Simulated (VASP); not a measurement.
# TiTeAs (P1) in VASP: single point with r2SCAN

Aim: the single point of TiTeAs with r2SCAN.

Everything below comes from runs of VASP 6.6.1. Logs are shortened: lines on timing, memory, paths and dates and some standing lists are left out, and cuts for length are marked.

## (1) The cell of the first run

The typed cell holds 6 atoms: a = 5.534 Å, b = 3.663 Å, c = 7.117 Å, α = 77.47°, β = 67.91°, γ = 90.17°.

## (2) Single point, r2SCAN

File POSCAR:

```
TiTeAs
1.0
   -0.0085470000      5.5339550000      0.0358050000
    3.6619900000     -0.0058180000      0.0788910000
    1.6854760000      2.7204340000     -6.3570880000
Ti As Te
2 2 2
Direct
    0.1053080000      0.5968480000      0.7630710000
    0.8872120000      0.3873900000      0.2278150000
    0.2638950000      0.9993120000      0.0035300000
    0.7367760000      0.0063940000      0.0091640000
    0.2919820000      0.2950320000      0.4239760000
    0.6986170000      0.7027360000      0.5834610000
```

File INCAR.step1:

```
SYSTEM = TiTeAs
PREC     = Accurate       ! precision mode
ENCUT    = 550            ! plane-wave cutoff, eV
ISMEAR   = 0              ! smearing method
SIGMA    = 0.0366         ! smearing width, eV
LREAL    = .FALSE.        ! projectors in reciprocal space
LASPH    = .TRUE.         ! aspherical terms in the spheres
NELM     = 120            ! most SCF steps
NBANDS   = 32             ! bands
GGA      = PE             ! functional
ALGO     = Normal         ! electronic algorithm
EDIFF    = 1E-5           ! SCF threshold, eV
LWAVE    = .TRUE.         ! write WAVECAR
LCHARG   = .FALSE.        ! write CHGCAR
GGA_COMPAT= .FALSE.
```

File INCAR.step2:

```
SYSTEM = TiTeAs
PREC     = Accurate       ! precision mode
ENCUT    = 550            ! plane-wave cutoff, eV
EDIFF    = 1E-6           ! SCF threshold, eV
ISMEAR   = 0              ! smearing method
SIGMA    = 0.0366         ! smearing width, eV
LREAL    = .FALSE.        ! projectors in reciprocal space
LASPH    = .TRUE.         ! aspherical terms in the spheres
NELM     = 120            ! most SCF steps
ALGO     = Normal         ! electronic algorithm
ISIF     = 2              ! what is computed and relaxed
LWAVE    = .FALSE.        ! write WAVECAR
LCHARG   = .FALSE.        ! write CHGCAR
METAGGA  = R2SCAN         ! meta-GGA
LMIXTAU  = .TRUE.       
NBANDS   = 32             ! bands
ISTART   = 1            
GGA_COMPAT= .FALSE.
```

File KPOINTS:

```
Automatic mesh
0
Gamma
  4 5 3
  0 0.5 0
```

Potentials or basis: VASP PAW PBE potentials, release 64 (Ti_sv, As, Te).

Command:

```sh
> cat potpaw_PBE.64/Ti_sv/POTCAR potpaw_PBE.64/As/POTCAR potpaw_PBE.64/Te/POTCAR > POTCAR
> cp INCAR.step1 INCAR
> mpirun -np 1 vasp_std > vasp.out
> cp INCAR.step2 INCAR
> mpirun -np 1 vasp_std > vasp.out
```

OUTCAR:

```text
SYSTEM = TiTeAs
   PREC = Accurate
   ENCUT = 550
   EDIFF = 1E-6
   ISMEAR = 0
   LREAL = .FALSE.
   LASPH = .TRUE.
   NELM = 120
   ISIF = 2
   METAGGA = R2SCAN
   ISTART = 1

 ion  position               nearest neighbor table
   1  0.105  0.597  0.763-   5 2.72   4 2.75   4 2.82   3 2.83   3 2.84   6 2.97   5 2.98   6 3.03

   2  0.887  0.387  0.228-   4 2.64   3 2.72   4 2.78   3 2.80   6 2.85   6 3.00   5 3.04   5 3.04

   3  0.264  0.999  0.004-   4 2.63   2 2.72   2 2.80   1 2.83   1 2.84   4 2.90
   4  0.737  0.006  0.009-   3 2.63   2 2.64   1 2.75   2 2.78   1 2.82   3 2.90
   5  0.292  0.295  0.424-   1 2.72   1 2.98   2 3.04   2 3.04   6 3.35   6 3.46   6 3.50   6 3.59

   6  0.699  0.703  0.583-   2 2.85   1 2.97   2 3.00   1 3.03   5 3.35   5 3.46   5 3.50   5 3.59

  LATTYP: Found a triclinic cell.
 ALAT       =     6.6455837338
 B/A-ratio  =     2.0778628101
 C/A-ratio  =     1.0930068763
 COS(alpha) =     0.0026985183
 COS(beta)  =     0.4689116891
 COS(gamma) =     0.8627316897

  Lattice vectors:

 A1 = (   3.6705370000,  -5.5397730000,   0.0430860000)
 A2 = (   9.0265500000,  -8.3591120000,  -6.2709160000)
 A3 = (   1.9765140000,  -2.7262520000,   6.4359790000)

Analysis of symmetry for initial positions (statically):
=====================================================================
 Subroutine PRICEL returns:
 Original cell was already a primitive cell.

 Routine SETGRP: Setting up the symmetry group for a
 triclinic supercell.

 Subroutine GETGRP returns: Found  1 space group operations
 (whereof  1 operations were pure point group operations)
 out of a pool of  2 trial point group operations.

The static configuration has the point symmetry C_1 .

Analysis of symmetry for dynamics (positions and initial velocities):
=====================================================================
 Subroutine PRICEL returns:
 Original cell was already a primitive cell.

 Routine SETGRP: Setting up the symmetry group for a
 triclinic supercell.

 Subroutine GETGRP returns: Found  1 space group operations
 (whereof  1 operations were pure point group operations)
 out of a pool of  2 trial point group operations.

The dynamic configuration has the point symmetry C_1 .

 Subroutine INISYM returns: Found  1 space group operations
 (whereof  1 operations are pure point group operations),
 and found     1 'primitive' translations

----------------------------------------------------------------------------------------

                                     Primitive cell

  volume of cell :     129.9226

  direct lattice vectors                    reciprocal lattice vectors
    -0.008547000  5.533955000  0.035805000    -0.001367215  0.180203879  0.076753437
     3.661990000 -0.005818000  0.078891000     0.271525019 -0.000046292  0.071970526
     1.685476000  2.720434000 -6.357088000     0.003361905  0.001014387 -0.155979281

  length of vectors
     5.534077429  3.662844305  7.117173479     0.195873422  0.280901397  0.156018805

  position of ions in fractional coordinates (direct lattice)
     0.105308000  0.596848000  0.763071000
     0.887212000  0.387390000  0.227815000
     0.263895000  0.999312000  0.003530000
     0.736776000  0.006394000  0.009164000
     0.291982000  0.295032000  0.423976000
     0.698617000  0.702736000  0.583461000

  ion indices of the primitive-cell ions
   primitive index   ion index
                 1           1
                 2           2
                 3           3
                 4           4
                 5           5
                 6           6

----------------------------------------------------------------------------------------

 KPOINTS: Automatic mesh

Automatic generation of k-mesh.
 Grid dimensions read from file:
 generate k-points for:    4    5    3

 Generating k-lattice:

  Cartesian coordinates                     Fractional coordinates (reciprocal lattice)
    -0.000341804  0.045050970  0.019188359     0.250000000 -0.000000000  0.000000000
     0.054305004 -0.000009258  0.014394105     0.000000000  0.200000000  0.000000000
     0.001120635  0.000338129 -0.051993094     0.000000000  0.000000000  0.333333333

  Length of vectors
     0.048968355  0.056180279  0.052006268

  Shift w.r.t. Gamma in fractional coordinates (k-lattice)
     0.000000000  0.500000000  0.000000000

 Subroutine IBZKPT returns following result:
 ===========================================

 Found     31 irreducible k-points:

 Following reciprocal coordinates:
            Coordinates               Weight
  0.000000  0.100000  0.000000      2.000000
  0.250000  0.100000  0.000000      2.000000
  0.500000  0.100000  0.000000      2.000000
 -0.250000  0.100000  0.000000      2.000000
 -0.000000  0.300000  0.000000      2.000000
  0.250000  0.300000  0.000000      2.000000
[... 16 lines left out ...]
 -0.250000  0.500000  0.333333      2.000000
 -0.000000 -0.300000  0.333333      2.000000
 [... further k-points ...]
   k-points           NKPTS =     31   k-points in BZ     NKDIM =     31   number of bands    NBANDS=     32
   number of dos      NEDOS =    301   number of ions     NIONS =      6
   total plane-waves  NPLWV =  63504
   dimension x,y,z NGX =    42 NGY =   28 NGZ =   54
   dimension x,y,z NGXF=    84 NGYF=   56 NGZF=  108
   ions per type =               2   2   2
   NGX,Y,Z   is equivalent  to a cutoff of  12.62, 12.71, 12.61 a.u.
   NGXF,Y,Z  is equivalent  to a cutoff of  25.23, 25.42, 25.23 a.u.
 SYSTEM =  TiTeAs
   PREC   = accura    normal or accurate (medium, high low for compatibility)
   ISTART =      1    job   : 0-new  1-cont  2-samecut
   ICHARG =      0    charge: 1-file 2-atom 10-const
   ISPIN  =      1    spin polarized calculation?
   LNONCOLLINEAR =      F non collinear calculations
   LSORBIT =      F    spin-orbit coupling
   LASPH  =      T    aspherical Exc in radial PAW
   ENCUT  =  550.0 eV  40.42 Ry    6.36 a.u.  10.58  7.00 13.61*2*pi/ulx,y,z
   NELM   =    120;   NELMIN=  2; NELMDL=  0     # of ELM steps
   EDIFF  = 0.1E-05   stopping-criterion for ELM
   LREAL  =      F    real-space projection
   EDIFFG = 0.1E-04   stopping-criterion for IOM
   NSW    =      0    number of steps for IOM
   IBRION =     -1    ionic relax: 0-MD 1-quasi-New 2-CG
   NFREE  =      0    steps in history (QN), initial steepest desc. (CG)
   ISIF   =      2    stress and relaxation
   ISYM   =      2    0-nonsym 1-usesym 2-fastsym
   POTIM  = 0.5000    time-step for ionic-motion
   TEBEG  =    0.0;   TEEND  =   0.0 temperature during run
   PSTRESS=    0.0 pullay stress
   NELECT =      46.0000    total number of electrons
   NUPDOWN=      -1.0000    fix difference up-down
   EMIN   =  10.00;   EMAX   =-10.00  energy-range for DOS
   EFERMI =   0.00;   METHOD = LEGACY
   ISMEAR =     0;   SIGMA  =   0.04  broadening in eV -4-tet -1-fermi 0-gaus
   EFERMI_NEDOS =   21; number of points for ismear=-14 and -15
   IALGO  =     38    algorithm
   IMIX   =      4    mixing-type and parameters
     AMIX     =   0.40;   BMIX     =  1.00
     AMIX_MAG =   1.60;   BMIX_MAG =  1.00
  volume/ion in A,a.u.               =      21.65       146.13
  Fermi-wavevector in a.u.,A,eV,Ry     =   1.158153  2.188591 18.249736  1.341318
  Thomas-Fermi vector in A             =   2.294758
   LORBIT       =      0    0 simple, 1 ext, 2 COOP (PROOUT), +10 PAW based schemes
   METAGGA = R2SCAN    functional components
   LHFCALC =     F    Hartree Fock is set to
   AEXX    =    0.0000 exact exchange contribution
   IVDW    =     0    specifies the selected vdW correction
   LEPSILON=     F    determine dielectric tensor
   LRPA    =     F    only Hartree local field effects (RPA)
 non-spin polarized calculation
 Gauss-broadening in eV      SIGMA  =   0.04
  energy-cutoff  :      550.00
  volume of cell :      129.92
 maximum number of plane-waves:      3824
   NGX = 21   NGY = 15   NGZ = 27

 number of electron      45.9999998 magnetization

 Free energy of the ion-electron system (eV)
  ---------------------------------------------------
  ext. energy  EPLUGINS =         0.00000000
  ---------------------------------------------------
  free energy    TOTEN  =      -110.21018090 eV

  energy without entropy =     -110.20750509  energy(sigma->0) =     -110.20884300

 E-fermi :   7.3489     XC(G=0): -11.1321

 val. band max:        7.3418476401   @ k =   0.0000  -0.1000   0.3333
 cond. band min:       7.3559837744   @ k =   0.5000   0.3000   0.3333
 fundamental gap:      0.0141361343
 Fermi energy:         7.3489386177

 k-point     1 :       0.0000    0.1000    0.0000
  band No.  band energies     occupation
      1     -52.4257      2.00000
      2     -52.3754      2.00000
      3     -27.6940      2.00000
      4     -27.6481      2.00000
      5     -27.6282      2.00000
      6     -27.5995      2.00000
[... 24 lines left out ...]
     31       9.9857      0.00000
     32      10.5490      0.00000

 k-point     2 :       0.2500    0.1000    0.0000
  band No.  band energies     occupation
      1     -52.4256      2.00000
      2     -52.3754      2.00000
      3     -27.6943      2.00000
      4     -27.6474      2.00000
      5     -27.6283      2.00000
      6     -27.5995      2.00000
[... 24 lines left out ...]
     31      10.0469      0.00000
     32      10.3112      0.00000
[... 733 lines left out ...]
     31      10.1849      0.00000
     32      10.3575      0.00000

 k-point    24 :      -0.0000   -0.3000    0.3333
  band No.  band energies     occupation
      1     -52.4244      2.00000
      2     -52.3741      2.00000
      3     -27.6920      2.00000
      4     -27.6429      2.00000
      5     -27.6260      2.00000
      6     -27.6215      2.00000
[... 24 lines left out ...]
     31       9.8839      0.00000
     32      10.8245      0.00000

 [... further k-points ...]

------------------------ aborting loop because EDIFF is reached ----------------------------------------

  FORCE on cell =-STRESS in cart. coord.  units (eV):
  Direction    XX          YY          ZZ          XY          YZ          ZX
  --------------------------------------------------------------------------------------
  -------------------------------------------------------------------------------------
  Total       -3.3574739     -7.1566234     -1.8586232      0.2333776     -0.9530889     -3.1355859
  in kB      -41.4036315    -88.2539083    -22.9201337      2.8779614    -11.7532830    -38.6673568
  external PRESSURE =     -50.8592245 kB  Pullay stress =       0.0000000 kB

 VOLUME and BASIS-vectors are now :
 -----------------------------------------------------------------------------
  energy-cutoff  :      550.00
  volume of cell :      129.92
      direct lattice vectors                 reciprocal lattice vectors
    -0.008547000  5.533955000  0.035805000    -0.001367215  0.180203879  0.076753437
     3.661990000 -0.005818000  0.078891000     0.271525019 -0.000046292  0.071970526
     1.685476000  2.720434000 -6.357088000     0.003361905  0.001014387 -0.155979281

 POSITION                                       TOTAL-FORCE (eV/Angst)
 -----------------------------------------------------------------------------------
      3.47089      2.65518     -4.80005         0.691561      0.401486     -0.409235
      1.79501      5.52729     -1.38591         0.001965      0.087878     -0.651357
      3.66316      1.46417      0.06584        -0.062855     -1.207395      0.096993
      0.03256      4.10218     -0.03137        -0.320230      0.811029      0.425305
      1.79251      2.76750     -2.66152        -0.453580     -0.394780      0.166210
      3.55085      5.44929     -3.62866         0.143139      0.301782      0.372085
 -----------------------------------------------------------------------------------
    total drift:                                0.000083      0.000533     -0.000260

  FREE ENERGIE OF THE ION-ELECTRON SYSTEM (eV)
  ---------------------------------------------------
  free  energy   TOTEN  =      -110.2101809031 eV

  energy  without entropy=     -110.2075050945  energy(sigma->0) =     -110.20884300
```

It took 19 min on 1 thread of Intel Xeon 8259CL, shared host; peak memory 0.35 GiB.

Results:

```yaml
Free_energy: -110.2102 eV
Pressure: -5.1 GPa
Largest_force: 1.213 eV/Å
Band_gap_on_the_k_mesh: zero (bands 23 and 24 overlap by 0.21 eV)
```

Forces in eV/Å, atoms in the order of the input:
```
Ti   0.692  0.401 -0.409
Ti   0.002  0.088 -0.651
As  -0.063 -1.207  0.097
As  -0.320  0.811  0.425
Te  -0.454 -0.395  0.166
Te   0.143  0.302  0.372
```

Levels at points of the mesh, in eV from the Fermi level:
| k point | band 20 | band 21 | band 22 | band 23 | band 24 | band 25 | band 26 | band 27 |
| --- | --- | --- | --- | --- | --- | --- | --- | --- |
| (0.00, 0.50, 0.00) | -2.72 | -2.10 | -1.82 | -1.25 | 0.64 | 1.14 | 1.55 | 1.69 |
| (0.50, 0.50, 0.00) | -1.59 | -1.51 | -1.12 | -1.01 | -0.11 | 1.03 | 1.41 | 1.84 |

Caveat: the stress differs along the axes, from -9 to -2 GPa; the PAW data sets were made with another functional, which shifts forces and pressure a little; spin-orbit coupling is left out, which moves the levels of the heavy elements.
